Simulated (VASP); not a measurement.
G0W0@PBE gap of GaN (zinc blende) on a 4×4×4 Γ-centred mesh, against NBANDS, at ENCUTGW = 200 and NOMEGA = 64; VASP with its GW potentials, 500 eV. The gap is the smallest on this mesh. Fit it as a straight line in 1/NBANDS.

| NBANDS | gap (eV) |
|---|---|
| 96 | 2.717 |
| 144 | 2.734 |
| 224 | 2.744 |
| 320 | 2.746 |

### Question
Fit the rows as the text says and predict the value at 448.

### Answer
The line's intercept is 2.761 eV. The line misses the rows by up to 0.002 and gives 2.752 at 448. The run gave 2.743, -0.009 from the line. The gap thus falls slightly from 320 to 448 bands where the line still rises, so the intercept can't be taken as the limit in NBANDS.

Left out are failed runs, those that VASP or the mesh makes unfit, and the lowest settings.

The compound is GaN in the zinc blende structure, a metastable form; wurtzite is the usual one. The cell was not relaxed at this level.
